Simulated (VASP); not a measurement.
# KY18 in VASP: further runs

Runs on KY18. Level: PBE+D3(BJ). Tasks: single point.

Everything below comes from runs of VASP 6.6.1. Logs are shortened: lines on timing, memory, paths and dates and some standing lists are left out, and cuts for length are marked.

## 1. The cell of the first run

The cell holds a slab with vacuum, 19 atoms: a = 7.300 Å, b = 10.950 Å, c = 18.734 Å, α = 90.00°, β = 90.00°, γ = 60.00°.

## 2. Single point, PBE+D3(BJ)

INCAR reads:

```
SYSTEM = KY18
PREC = Accurate ; ENCUT = 520
EDIFF = 1E-6 ; ISMEAR = -1
SIGMA = 0.05 ; LREAL = Auto
LASPH = .True. ; NELM = 100
ALGO = Normal ; ISIF = 2
LWAVE = .False. ; LCHARG = .False.
GGA = PE ; IVDW = 12
NBANDS = 118
```

KPOINTS reads:

```
Automatic mesh
0
Gamma
  2 2 1
  0 0 0
```

POSCAR reads:

```
KY18
1.0
    7.3000000000      0.0000000000      0.0000000000
    5.4750000000      9.4829780000      0.0000000000
    0.0000000000      0.0000000000     18.7341500000
Y K
18 1
Direct
    0.0000000000      0.0000000000      0.0533784559
    0.5000000000      0.0000000000      0.0533784559
   -0.0000005800      0.3333341066      0.0533784559
    0.4999994200      0.3333341066      0.0533784559
   -0.0000011600      0.6666682133      0.0533784559
    0.4999988400      0.6666682133      0.0533784559
   -0.1882224013      0.2260682246      0.2085442894
    0.3393675558      0.2101765922      0.1937691328
   -0.0715720948      0.5419500077      0.2276484388
    0.4473973032      0.4983561071      0.2083681405
   -0.0309506522      0.8414867144      0.2186274798
    0.3887096820      0.8810628897      0.1955306219
    0.0866512034      0.0171043316      0.3638916097
    0.5661810406      0.0108088409      0.3421025240
    0.1103433649      0.2926928650      0.3619859988
    0.6080125932      0.3713074100      0.3678149262
    0.1925394724      0.6304770506      0.3551962592
    0.5520455453      0.7030808255      0.3508352394
    0.5752854952     -0.2960884229      0.5688702183
```

Potentials or basis: VASP PAW PBE potentials, release 64 (Y_sv, K_sv).

On the command line:

```bash
cat potpaw_PBE.64/Y_sv/POTCAR potpaw_PBE.64/K_sv/POTCAR > POTCAR
mpirun -np 1 vasp_std > vasp.out
```

OUTCAR:

```text
SYSTEM = KY18
   PREC = Accurate
   ENCUT = 520
   EDIFF = 1E-6
   ISMEAR = -1
   LREAL = Auto
   LASPH = .True.
   NELM = 100
   ISIF = 2
   GGA = PE
   IVDW = 12
 IVDW          = 12

 ion  position               nearest neighbor table
   1  0.000  0.000  0.053-  11 3.61   7 3.61  12 3.63   6 3.65   5 3.65   2 3.65   2 3.65   3 3.65
                             4 3.65
   2  0.500  0.000  0.053-  12 3.24   8 3.30   5 3.65   6 3.65   1 3.65   1 3.65   4 3.65   3 3.65
                            11 4.29
   3  1.000  0.333  0.053-   8 3.40   4 3.65   4 3.65   1 3.65   2 3.65   6 3.65   5 3.65   7 3.65
                             9 3.87
   4  0.500  0.333  0.053-  10 3.34   8 3.42   7 3.51   3 3.65   3 3.65   2 3.65   1 3.65   5 3.65
                             6 3.65
   5  1.000  0.667  0.053-  11 3.59   2 3.65   1 3.65   6 3.65   6 3.65   4 3.65   3 3.65   9 3.68
                            10 4.06
   6  0.500  0.667  0.053-  12 3.37  10 3.56   1 3.65   2 3.65   5 3.65   5 3.65   3 3.65   4 3.65
                             9 4.25
   7  0.812  0.226  0.209-  10 2.83  16 3.36   4 3.51   8 3.55   1 3.61  13 3.62   3 3.65  11 3.78
                             8 3.78  15 3.89   9 3.97  12 4.02
   8  0.339  0.210  0.194-   2 3.30   3 3.40  14 3.41   4 3.42   9 3.42  12 3.44  15 3.47   7 3.55
                            10 3.63   7 3.78
   9  0.928  0.542  0.228-  18 3.34   8 3.42  11 3.44  15 3.45  17 3.50  10 3.59   5 3.68  10 3.79
[... 15 lines left out ...]
  17  0.193  0.630  0.355-  16 2.95  18 3.10  10 3.23  11 3.28   9 3.50  13 3.91  15 4.03  18 4.33

  18  0.552  0.703  0.351-  17 3.10   9 3.34  12 3.37  14 3.43  13 3.43  16 3.46  10 3.80  15 4.31
                            17 4.33
  19  0.575  0.704  0.569-

  LATTYP: Found a simple monoclinic cell.
 ALAT       =     7.3000000000
 B/A-ratio  =     2.5663219178
 C/A-ratio  =     1.3228756325
 COS(beta)  =    -0.1889822398

  Lattice vectors:

 A1 = (   7.3000000000,   0.0000000000,   0.0000000000)
 A2 = (   0.0000000000,   0.0000000000, -18.7341500000)
 A3 = (  -1.8250000000,   9.4829780000,   0.0000000000)

Analysis of symmetry for initial positions (statically):
=====================================================================
 Subroutine PRICEL returns:
 Original cell was already a primitive cell.

 Routine SETGRP: Setting up the symmetry group for a
 simple monoclinic supercell.

 Subroutine GETGRP returns: Found  1 space group operations
 (whereof  1 operations were pure point group operations)
 out of a pool of  4 trial point group operations.

The static configuration has the point symmetry C_1 .

Analysis of symmetry for dynamics (positions and initial velocities):
=====================================================================
 Subroutine PRICEL returns:
[... 131 lines left out ...]
   TEBEG  =    0.0;   TEEND  =   0.0 temperature during run
   PSTRESS=    0.0 pullay stress
   NELECT =     207.0000    total number of electrons
   NUPDOWN=      -1.0000    fix difference up-down
   EMIN   =  10.00;   EMAX   =-10.00  energy-range for DOS
   EFERMI =   0.00;   METHOD = LEGACY
   ISMEAR =    -1;   SIGMA  =   0.05  broadening in eV -4-tet -1-fermi 0-gaus
   EFERMI_NEDOS =   21; number of points for ismear=-14 and -15
   IALGO  =     38    algorithm
   IMIX   =      4    mixing-type and parameters
     AMIX     =   0.40;   BMIX     =  1.00
     AMIX_MAG =   1.60;   BMIX_MAG =  1.00
  volume/ion in A,a.u.               =      68.26       460.62
  Fermi-wavevector in a.u.,A,eV,Ry     =   0.888037  1.678147 10.729688  0.788610
  Thomas-Fermi vector in A             =   2.009414
   LORBIT       =      0    0 simple, 1 ext, 2 COOP (PROOUT), +10 PAW based schemes
   GGA     = PE    functional components
   LHFCALC =     F    Hartree Fock is set to
   AEXX    =    0.0000 exact exchange contribution
   IVDW    =    12    specifies the selected vdW correction
   LEPSILON=     F    determine dielectric tensor
   LRPA    =     F    only Hartree local field effects (RPA)
 non-spin polarized calculation
  energy-cutoff  :      520.00
  volume of cell :     1296.89
 maximum number of plane-waves:     34955
   NGX = 27   NGY = 41   NGZ = 69

 number of electron     207.0000003 magnetization

 Free energy of the ion-electron system (eV)
  ---------------------------------------------------
  ext. energy  EPLUGINS =         0.00000000
  ---------------------------------------------------
  free energy    TOTEN  =      -105.33186296 eV

  energy without entropy =     -104.98351585  energy(sigma->0) =     -105.15768941

 E-fermi :   0.1241     XC(G=0):  -5.6154

 val. band max:        0.1171742636   @ k =   0.0000   0.5000   0.0000
 cond. band min:       0.1270095231   @ k =   0.5000   0.5000   0.0000
 fundamental gap:      0.0098352595
 Fermi energy:         0.1241488326

 k-point     1 :       0.0000    0.0000    0.0000
  band No.  band energies     occupation
      1     -43.2783      2.00000
      2     -43.1713      2.00000
      3     -43.1252      2.00000
      4     -43.1172      2.00000
      5     -42.9776      2.00000
      6     -42.9623      2.00000
[... 461 lines left out ...]
    114       0.4222      0.00514
    115       0.5208      0.00072
 [bands above 115 left out]

------------------------ aborting loop because EDIFF is reached ----------------------------------------

 Edisp (eV)   -4.32001

 E8    (eV) :    -2.3500

  FORCE on cell =-STRESS in cart. coord.  units (eV):
  Direction    XX          YY          ZZ          XY          YZ          ZX
  --------------------------------------------------------------------------------------
  -------------------------------------------------------------------------------------
  Total     -12.33758    -5.67778    -6.00634    -2.56733    -0.32737    -3.57728
  in kB     -15.24190    -7.01436    -7.42025    -3.17168    -0.40443    -4.41938
  external pressure =       -9.89 kB  Pullay stress =        0.00 kB

 VOLUME and BASIS-vectors are now :
 -----------------------------------------------------------------------------
  energy-cutoff  :      520.00
  volume of cell :     1296.89
      direct lattice vectors                 reciprocal lattice vectors
     7.300000000  0.000000000  0.000000000     0.136986301 -0.079089079  0.000000000
     5.475000000  9.482978000  0.000000000     0.000000000  0.105452106  0.000000000
     0.000000000  0.000000000 18.734150000     0.000000000  0.000000000  0.053378456

 POSITION                                       TOTAL-FORCE (eV/Angst)
 -----------------------------------------------------------------------------------
      0.00000      0.00000      1.00000         0.194545     -0.061428      0.372920
      3.65000      0.00000      1.00000         0.343477     -0.199048     -0.177647
      9.12500      3.16100      1.00000        -0.126123      0.124893      0.311573
      5.47500      3.16100      1.00000        -0.082919      0.029845      0.012248
     10.95000      6.32200      1.00000         0.171619     -0.112673      0.384256
      7.30000      6.32200      1.00000         0.000446     -0.128270      0.164949
[... 11 lines left out ...]
      7.87930      6.66730      6.57260         0.552391     -0.314239     -0.338508
      8.05350      6.67518     10.65730        -0.055501      0.013203     -0.304679
 -----------------------------------------------------------------------------------
    total drift:                               -0.004909      0.002325     -0.003836

  FREE ENERGIE OF THE ION-ELECTRON SYSTEM (eV)
  ---------------------------------------------------
  free  energy   TOTEN  =      -109.6518752289 eV

  energy  without entropy=     -109.3035281173  energy(sigma->0) =     -109.47770167
```

OSZICAR:

```text
N       E                     dE             d eps       ncg     rms          rms(c)
DAV:   1     0.136813120816E+04    0.13681E+04   -0.97928E+04  1120   0.150E+03
DAV:   2     0.628885127966E+02   -0.13052E+04   -0.12758E+04  1024   0.404E+02
DAV:   3    -0.864004490141E+02   -0.14929E+03   -0.14479E+03  1504   0.780E+01
DAV:   4    -0.115566279203E+03   -0.29166E+02   -0.28502E+02  1720   0.306E+01
[... 22 lines left out ...]
DAV:  27    -0.105331847757E+03   -0.41943E-04   -0.38121E-05   864   0.965E-03    0.748E-03
DAV:  28    -0.105331856738E+03   -0.89808E-05   -0.65810E-06   744   0.567E-03    0.479E-03
DAV:  29    -0.105331860902E+03   -0.41637E-05   -0.41060E-06   736   0.389E-03    0.324E-03
DAV:  30    -0.105331862294E+03   -0.13918E-05   -0.10770E-06   640   0.210E-03    0.136E-03
DAV:  31    -0.105331862962E+03   -0.66791E-06   -0.92399E-07   632   0.197E-03
   1 F= -.10965188E+03 E0= -.10947770E+03  d E =-.348347E+00
```

stdout:

```text
POSCAR found type information on POSCAR Y K
 POSCAR found :  2 types and      19 ions
 scaLAPACK will be used
 LDA part: xc-table for (Slater+PW92), standard interpolation
 POSCAR, INCAR and KPOINTS ok, starting setup
 FFT: planning ... GRIDC
 FFT: planning ... GRID_SOFT
 FFT: planning ... GRID
 WAVECAR not read
 entering main loop
```

It took 75 min on 1 thread of Intel Xeon Platinum 8259CL at 2.50GHz (Skylake/Cascade Lake), shared host; peak memory 1.3 GiB.

Results:

```yaml
Free_energy: -109.6519 eV
Largest_force: 2.109 eV/Å
Band_gap_on_the_k_mesh: zero (an odd number of electrons rules out a gap without spin polarisation)
Dispersion_energy_per_atom: -0.227 eV
```

Forces on the atoms (eV/Å):
```
Y    0.195 -0.061  0.373
Y    0.343 -0.199 -0.178
Y   -0.126  0.125  0.312
Y   -0.083  0.030  0.012
Y    0.172 -0.113  0.384
Y    0.000 -0.128  0.165
Y    1.145 -1.767 -0.111
Y    0.274  0.194  0.253
Y   -0.569  0.037 -0.730
Y   -0.392  1.874 -0.463
Y   -0.596  0.448 -0.420
Y    0.112  0.041  0.621
Y   -0.442 -0.589 -0.363
Y    0.637 -0.451 -0.039
Y    0.497  1.010 -0.170
Y    0.025 -1.064  0.507
Y   -1.688  0.913  0.491
Y    0.552 -0.314 -0.339
K   -0.056  0.013 -0.305
```

Caveat: the k points lie up to 0.44 Å⁻¹ apart, too coarse for converged energies and pressures of a metal; the atoms stand as in a frame of molecular dynamics.

(Continued in part 2 of 2.)
